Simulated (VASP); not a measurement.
A run of VASP 6.6.1 is set up as follows.

Contents of INCAR:

```
SYSTEM = ReSe2
ALGO = Fast
DIPOL = 0.5 0.5 0.500
EDIFF = 1E-7
ENCUT = 520
GGA = PE
IDIPOL = 3
ISIF = 2
ISMEAR = 0
IVDW = 12
LASPH = .True.
LCHARG = .False.
LDIPOL = .True.
LREAL = .False.
LWAVE = .False.
NBANDS = 16
NELM = 100
PREC = Accurate
SIGMA = 0.1
```

Contents of KPOINTS:

```
k-points
0
Gamma
  15 15 1
  0 0 0
```

Contents of POSCAR:

```
ReSe2
1.0
    3.1313095085      0.0000000000      0.0000000000
   -1.5656547543      2.7117935815      0.0000000000
    0.0000000000      0.0000000000     32.0000000000
Re Se
1 2
Direct
    0.0000000000      0.0000000000      0.5000000000
    0.3333333333      0.6666666667      0.5560545674
    0.6666666667      0.3333333333      0.4439454326
```

Potentials or basis: VASP PAW PBE potentials, release 64 (Re, Se).

The run is started by

```sh
$ cat potpaw_PBE.64/Re/POTCAR potpaw_PBE.64/Se/POTCAR > POTCAR
$ mpirun -np 1 vasp_std > vasp.out
```

Task: What does it give for the dispersion energy per atom?

Result: -0.347 eV.

Task: Predict the largest force.

Result: 0.050 eV/Å.

Task: Estimate the band gap on the k mesh.

Result: None (metal or under the smearing width).

Forces in eV/Å, atoms in the order of the input:
```
Re   0.000  0.000  0.000
Se   0.000  0.000  0.050
Se   0.000  0.000 -0.050
```

The run has no spin-orbit coupling, so splittings on Re are missing.

Time and hardware: the PBE+D3(BJ) single point behind this (3 atoms in its input) needed 2.9 min of wall time on one MPI rank of Intel Xeon Platinum 8488C (Sapphire Rapids). The host was shared, so the time is rough.
